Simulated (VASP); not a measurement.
These are PBEsol GGA, VASP's PBE PAW potentials (set 64) (plane waves; VASP) values and carry that method's errors.

Gaps are without spin-orbit coupling.

| Item | Value |
|---|---|
| volume per atom | 10.69 Å³/atom |
| band gap (over mesh and band path) | 5.38 eV |
| smallest direct gap (over mesh and band path) | 5.76 eV |

Q: Which relaxed crystal gives these values?
A. BaTiO3, Amm2 (38)
B. GeSe, Pnma (62)
C. HfSiO4, I4_1/amd (141)
D. LiMgBN2, I-4m2 (119)

A: C, HfSiO4, I4_1/amd (141)
